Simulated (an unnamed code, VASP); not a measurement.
**Ru (twin(10-11) boundary in hcp Ru) in two plane-wave programs**

Aim: how closely do two programs agree when they are given the same cell, functional and k mesh? Of the first pair: The structure shown is the start of the unnamed-code relaxation below; VASP solves that cell, so the two are compared at the walk's first step.

Method: plane waves, with VASP 6.6.1 beside it; PBE, in the unnamed code.

**1. Set-up**

The cell holds 20 atoms: 20 Ru. Its edges and angles: a = 5.065 Å, b = 2.706 Å, c = 30.186 Å, α = 90.0°, β = 90.0°, γ = 74.5°. It derives from Ru. As first built, before any earlier steps moved the atoms or strained the cell (in the runner's words): plane [1, 0, 1]; removed 2; opened 0. Vacuum lies along c.

**2. The unnamed code: relaxation, PBE**

The unnamed code runs on its PAW soft_1 files.

The two programs are compared at the cell with which this relaxation starts, whose forces are those of its first step.

Input file input.yaml:

```yaml
crystal:
  lattice:
    - [5.0651773167, 0.0, 0.0]
    - [0.7227144463, 2.6074963987, 0.0]
    - [0.0, 0.0, 30.1856688041]
  atoms:
    - { symbol: Ru, position: [0.671864908, 0.4557342127, 0.1656415179] }
    - { symbol: Ru, position: [0.1334538702, 0.7249397315, 0.1769913154] }
    - { symbol: Ru, position: [0.441398681, 0.0709673262, 0.233740303] }
    - { symbol: Ru, position: [0.9029876432, 0.340172845, 0.2450901005] }
    - { symbol: Ru, position: [0.210932454, 0.6862004397, 0.301839088] }
    - { symbol: Ru, position: [0.6725214162, 0.9554059585, 0.3131888855] }
    - { symbol: Ru, position: [0.980466227, 0.3014335532, 0.3699378731] }
    - { symbol: Ru, position: [0.4420551892, 0.570639072, 0.3812876706] }
    - { symbol: Ru, position: [0.75, 0.9166666667, 0.4380366582] }
    - { symbol: Ru, position: [0.2115889622, 0.1858721855, 0.4493864557] }
    - { symbol: Ru, position: [0.4420551892, 0.570639072, 0.5174852407] }
    - { symbol: Ru, position: [0.980466227, 0.3014335532, 0.5288350382] }
    - { symbol: Ru, position: [0.6725214162, 0.9554059585, 0.5855840258] }
    - { symbol: Ru, position: [0.210932454, 0.6862004397, 0.5969338233] }
    - { symbol: Ru, position: [0.9029876432, 0.340172845, 0.6536828109] }
    - { symbol: Ru, position: [0.441398681, 0.0709673262, 0.6650326084] }
    - { symbol: Ru, position: [0.1334538702, 0.7249397315, 0.7217815959] }
    - { symbol: Ru, position: [0.671864908, 0.4557342127, 0.7331313934] }
    - { symbol: Ru, position: [0.3639200972, 0.109706618, 0.789880381] }
    - { symbol: Ru, position: [0.902331135, 0.8405010992, 0.8012301785] }
kpoints:
  mp_grid: { grid: [9, 9, 1] }
hamiltonian:
  xc: pbe
  pseudopotentials: { kind: paw, paw: { folder: soft_1 } }
scf:
  occupations: { method: fermi_dirac, width: 0.1 }
relax:
  f_tol: 0.03
  max_steps: 80
  constraints: [{ sites: [0, 1, 2, 3] }]
```

Command:

```
$ dft run input.yaml --threads 4 --pin off --max-ram 15360MiB --backend cpu --events-out ev --progress --plain --runs-dir out
```

Numbers of over 12 decimals in the logs are rounded to 6 here.

Log:

```text
Engine: dft, aarch64-unknown-linux-gnu
Pseudopotentials: kind: paw
Pseudopotential: Ru, paw, valence charge 16, recommended cutoff 420 eV (normal), soft_1/Ru.paw
Functional definition: PBE
  parameter kappa = 0.804
  parameter beta = 0.066725
  exchange = pbe_x(kappa = kappa, mu = beta*pi^2/3)
  correlation = pbe_c(beta = beta)
Crystal: 20 atoms, lattice volume = 398.675 Å³
Basis set: ecut = 420 eV, 7873 PW (Γ), exchange–correlation on 72×40×432 points (8 copies of the dense FFT grid, shifted against one another)
Bands: 192, of which v1, the nominal top of the filled ones, is band 160 counted from 1 (159 counted from 0)
Symmetry: 2 space group operations
Space group: Cm (ITA 8), of the structure as read, at distance tolerance 7.4e-5 Å
k-points: 25 of 81 (time reversal used)
Non-local potential: Ru, projectors of the file, l = 0: 3, l = 1: 2, l = 2: 2, l = 3: 1
PAW form: soft (Blöchl's): semilocal exchange-correlation on the pseudo side does not see the compensation charge
PAW one-centre angular grid: Ru, 590 points (default); XC on 64 Gauss nodes
Initial density: superposition of atomic densities (neutral atoms: chi_scale 0, normalization atom)
Initial wavefunctions: pseudopotential atomic-orbital guess
Functional: x = pbe(κ = 0.804, μ = 0.219515), c = pbe(β = 0.066725)
SCF iter   1: F=—  HF=-117581.741582 eV  |F-HF|=—  |Δ(HF+E_count)|=         —  Δρ=9.79e-2  dr2=6.76e1  ethr=3.10e-3  ⟨swp⟩=7.4  Hψ=18306  notcnv=0  defer=5
preconditioner: auto → LDOS  [metal: Δε(μ)=0.016 eV  Ē_g=4.972 eV  σ=0.100 eV  W_gap=0.04  n_scr=124 (ndim 8)  ℏωp=23.5 eV  f_vac=0.271  D(μ)=18.58/eV (n_scr^D=162)  β→1.0]
SCF iter   2: F=—  HF=-117583.794935 eV  |F-HF|=—  |Δ(HF+E_count)|=    2.05e0  Δρ=1.05e-1  dr2=5.28e1  ethr=3.10e-3  ⟨swp⟩=3.9  Hψ=13295  notcnv=0  defer=21
SCF iter   3: F=—  HF=-117569.137000 eV  |F-HF|=—  |Δ(HF+E_count)|=    1.47e1  Δρ=6.50e-3  dr2=1.76e-1  ethr=3.10e-3  ⟨swp⟩=3.0  Hψ=11625  notcnv=0  defer=35
SCF iter   4: F=—  HF=-117569.098645 eV  |F-HF|=—  |Δ(HF+E_count)|=   3.84e-2  Δρ=3.05e-3  dr2=8.16e-2  ethr=5.50e-5  ⟨swp⟩=3.2  Hψ=11462  notcnv=0  defer=35
SCF iter   5: F=—  HF=-117569.081241 eV  |F-HF|=—  |Δ(HF+E_count)|=   1.74e-2  Δρ=9.07e-4  dr2=4.26e-3  ethr=2.55e-5  ⟨swp⟩=2.1  Hψ=7091  notcnv=0  defer=35
SCF iter   6: F=—  HF=-117569.083466 eV  |F-HF|=—  |Δ(HF+E_count)|=   2.23e-3  Δρ=3.22e-4  dr2=6.96e-4  ethr=1.33e-6  ⟨swp⟩=3.2  Hψ=10238  notcnv=0  defer=35
SCF iter   7: F=—  HF=-117569.083568 eV  |F-HF|=—  |Δ(HF+E_count)|=   1.02e-4  Δρ=1.19e-4  dr2=1.51e-4  ethr=2.18e-7  ⟨swp⟩=2.0  Hψ=6888  notcnv=0  defer=35
SCF iter   8: F=-117569.083562 eV  HF=-117569.083564 eV  |F-HF|=1.36e-6  |Δ(HF+E_count)|=   4.58e-6  Δρ=4.56e-5  dr2=1.44e-5  ethr=7.03e-9  ⟨swp⟩=3.8  Hψ=19099  notcnv=0
SCF 1 converged in 8 iterations: F = -117569.083562 eV  dr2 = 1.44e-5
  greatest PAW one-centre occupation: 1.000 electrons in one spin orbital (limit 2), on the Ru atom at site 12 (counted from 0), in its partial waves of l = 0
relax step   1: F+E_penalty+E_count = -117569.08356231 eV  Δ(F+E_penalty+E_count) = +0.000e0 eV  max|allowed force component| = 1.392e0 eV/Å  Δτ_max = 0.0000 Å  (8 SCF iters, dr2 threshold 2.25e-5 eV, accepted)
[...]
relax step   2: F+E_penalty+E_count = -117569.50340711 eV  Δ(F+E_penalty+E_count) = -4.198e-1 eV  max|allowed force component| = 6.521e-1 eV/Å  Δτ_max = 0.1949 Å  (6 SCF iters, dr2 threshold 1.00e-4 eV, accepted)
[...]
relax step   3: F+E_penalty+E_count = -117569.61327356 eV  Δ(F+E_penalty+E_count) = -1.099e-1 eV  max|allowed force component| = 3.027e-1 eV/Å  Δτ_max = 0.1975 Å  (7 SCF iters, dr2 threshold 2.66e-5 eV, accepted)
[...]
relax step   4: F+E_penalty+E_count = -117569.62587782 eV  Δ(F+E_penalty+E_count) = -1.260e-2 eV  max|allowed force component| = 1.111e-1 eV/Å  Δτ_max = 0.0470 Å  (6 SCF iters, dr2 threshold 1.97e-5 eV, accepted)
[...]
relax step   5: F+E_penalty+E_count = -117569.62785926 eV  Δ(F+E_penalty+E_count) = -1.981e-3 eV  max|allowed force component| = 2.327e-2 eV/Å  Δτ_max = 0.0137 Å  (5 SCF iters, dr2 threshold 1.66e-6 eV, accepted)
[...]
relax step   6: F+E_penalty+E_count = -117569.62785954 eV  Δ(F+E_penalty+E_count) = -2.811e-7 eV  max|allowed force component| = 2.332e-2 eV/Å  Δτ_max = 0.0000 Å  (3 SCF iters, accepted)
SCF converged after 3 iterations
Free energy (F): -117569.627860 eV
Harris-Foulkes:  -117569.627860 eV  (|F-HF|=3.01e-8)
Internal energy: -117568.958694 eV  (E = F + TS)
E sigma→0 (E₀):  -117569.293277 eV
Entropy (-TS):   -0.669165 eV (-33.458 meV/atom)
Fermi energy:    14.361196 eV
--- Per-component energies (eV) ---
  E_band       = -3962.978195
  E_kinetic    = 9189.264138
  E_local      = -372632.339018  (includes V_loc(G=0)·N_el)
  E_nonlocal   = 8260.282121
  E_hartree    = 180615.969991
  E_xc         = -3391.751699
  E_vxc        = -4288.274624  (∫ρ·V_xc dr)
  E_paw        = -70032.216784  (= ΣΔE_a)
  E_vpaw       = -5723.845653  (= ΣTr[D̂ρ^β])
  E_aug_tail   = 0.012684  (compensation charges beyond the density's cutoff)
  E_ewald      = 130421.819873
  E_smearing   = -0.669165  (= −TS)
  E_closure    = -0.000000  (closes the sum)
  Σ components = -117569.627860   (vs F -117569.627860, Δ=0.00e0)
--- Forces (eV/Å), atoms counted from 1 ---
  atom   1  Ru     0.14103313    -0.03908986     0.90394530
  atom   2  Ru    -0.16260133     0.04506788     0.25501031
  atom   3  Ru     0.18928057    -0.05246251    -0.43693764
  atom   4  Ru    -0.16693434     0.04626885    -0.72555991
  atom   5  Ru    -0.00318812     0.00088365    -0.00110027
  atom   6  Ru     0.00043995    -0.00012194    -0.00287647
  atom   7  Ru     0.00797867    -0.00221143     0.00035208
  atom   8  Ru    -0.00053328     0.00014781     0.00540174
  atom   9  Ru    -0.00508158     0.00140845     0.00206917
  atom  10  Ru     0.00349691    -0.00096923     0.00592716
  atom  11  Ru    -0.00215291     0.00059672     0.00472413
  atom  12  Ru    -0.00135969     0.00037686    -0.00536514
  atom  13  Ru    -0.00430989     0.00119456    -0.00547204
  atom  14  Ru     0.00097784    -0.00027103    -0.00173261
  atom  15  Ru     0.00523785    -0.00145176     0.00387160
  atom  16  Ru     0.00025459    -0.00007056     0.00195501
  atom  17  Ru     0.01020811    -0.00282936    -0.01867968
  atom  18  Ru    -0.00097558     0.00027040     0.00065008
  atom  19  Ru    -0.00575145     0.00159412    -0.00949868
  atom  20  Ru    -0.00601280     0.00166656     0.02332282
  max |Σ_I F_I| component: 6.95e-6 eV/Å
--- Relaxed structure (6 steps of the walk, 6 accepted, 0 SCFs on fresh bases) ---
  F+E_penalty+E_count = -117569.62785954 eV   max|allowed force component| = 2.332e-2 eV/Å
  atoms:
    - { symbol: Ru, position: [0.671864908, 0.455734, 0.165642] }
    - { symbol: Ru, position: [0.133454, 0.724940, 0.176991] }
    - { symbol: Ru, position: [0.441399, 0.070967, 0.233740] }
    - { symbol: Ru, position: [0.9029876432, 0.340173, 0.245090] }
    - { symbol: Ru, position: [0.209155, 0.687089, 0.303040] }
    - { symbol: Ru, position: [0.671079, 0.956127, 0.313675] }
    - { symbol: Ru, position: [0.977223, 0.303055, 0.370433] }
    - { symbol: Ru, position: [0.447529, 0.567902, 0.383654] }
    - { symbol: Ru, position: [0.742149, 0.920592, 0.446791] }
    - { symbol: Ru, position: [0.202517, 0.190408, 0.446602] }
    - { symbol: Ru, position: [0.447409, 0.567962, 0.509803] }
    - { symbol: Ru, position: [0.976955, 0.303189, 0.522718] }
    - { symbol: Ru, position: [0.670727, 0.956303, 0.579606] }
    - { symbol: Ru, position: [0.208517, 0.687408, 0.590469] }
    - { symbol: Ru, position: [0.901858, 0.340738, 0.647684] }
    - { symbol: Ru, position: [0.440130, 0.071601, 0.659227] }
    - { symbol: Ru, position: [0.134863, 0.724235, 0.717599] }
    - { symbol: Ru, position: [0.675049, 0.454142, 0.728279] }
    - { symbol: Ru, position: [0.361164, 0.111085, 0.783929] }
    - { symbol: Ru, position: [0.905373, 0.838980, 0.793354] }
```

It took 5.5 min on 4 threads of Arm Neoverse V1, shared host; peak memory 2.4 GiB.

[end of part 1 of 3]

[Lines on the potential files, build, host, timing and source positions are cut from VASP's logs without a mark.]

[Logs are printed without paths, hosts, clocks, repeated set-up lines and the standing remarks that a program may print on its own settings, such as how far it seeks lower states.]

[Hosts, paths, dates, database ids (printed as entryN), source tags and the programs' standing remarks are cut or masked in the printed files.]

[VASP runs that did not converge can be left out without a line of their own.]
